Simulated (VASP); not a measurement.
Given:

```
CELL_PARAMETERS angstrom
      3.96385     0.00000     0.00000
     -1.98192     3.43279     0.00000
      0.00000     0.00000     5.52463
ATOMIC_POSITIONS crystal
  Mo 0.00000 0.00000 0.00000
  Mo 0.00000 0.00000 0.50000
  C  0.33333 0.66667 0.25000
  C  0.66667 0.33333 0.75000
```

Method: PBE GGA, VASP's PBE PAW potentials (set 64) (plane waves; VASP). Numerical set-up: 520 eV cut-off, 6×6×4 Γ-centred mesh, Gaussian smearing of 0.050 eV, potentials Mo_sv C.

Task: Give the stress tensor in GPa (positive for a compressed cell).

Result: 
```
-49.83    0.00    0.00
  0.00  -49.83    0.00
  0.00    0.00  -34.54
```
The pressure is its mean diagonal, -44.74 GPa.

The structure was generated: MoC was put into the NiAs type (P6_3/mmc), which need not be its known phase. The cell was not relaxed at this level. The k-mesh is coarse (spacing up to 0.31 per Å, 2π included), so the numbers may not be converged in it.
